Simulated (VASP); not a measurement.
A convergence study with VASP on Sn (diamond): a few settings are varied, all else stays as given below, so the limit is that of these other settings. The cell's lengths are 1 % over those of the tabulated start and one atom is moved, so it is off equilibrium.

```
Sn
1.0
    0.00000     3.27694     3.27694
    3.27694     0.00000     3.27694
    3.27694     3.27694     0.00000
Sn
2
Cartesian
  0.00000   0.00000   0.00000
  1.69907   1.63847   1.63847
```

Level of theory: PBE GGA, VASP's PBE PAW potentials (set 64) (plane waves; VASP 6.6.1). The last row used: 900 eV cut-off, 6×6×6 Γ-centred mesh, Gaussian smearing of 0.050 eV, potentials Sn.

Energies of different potentials or hybrids have different zeros.

| setting | E (eV/atom) | pressure (GPa) | largest force (eV/Å) | plane waves |
|---|---|---|---|---|
| ENCUT = 300, POTCAR Sn_d | -3.8142 | 1.58 | 0.456 | 869 |
| ENCUT = 400, POTCAR Sn_d | -3.8138 | 1.87 | 0.455 | 1303 |
| ENCUT = 520, POTCAR Sn_d | -3.8138 | 1.88 | 0.456 | 1917 |
| ENCUT = 700, POTCAR Sn_d | -3.8138 | 1.93 | 0.455 | 2972 |
| ENCUT = 900, POTCAR Sn_d | … | 1.93 | 0.456 | 4338 |
| ENCUT = 300, POTCAR Sn | -3.8002 | 1.94 | 0.460 | 869 |
| ENCUT = 400, POTCAR Sn | -3.8002 | 1.94 | 0.460 | 1303 |
| ENCUT = 520, POTCAR Sn | -3.8003 | 1.94 | 0.460 | 1917 |
| ENCUT = 700, POTCAR Sn | -3.8003 | 1.94 | 0.460 | 2972 |
| ENCUT = 900, POTCAR Sn | -3.8003 | 1.94 | 0.460 | 4338 |

Complete the blanks.

- ENCUT = 900, POTCAR Sn_d, E (eV/atom): -3.8137

Left out are rungs that failed or repeat a setting and relaxations that didn't move; long series are thinned to 24 rows.

The compound is Sn in the diamond structure, grey tin, stable below 13 °C. The cell was not relaxed at this level, it is distorted from the ideal structure.
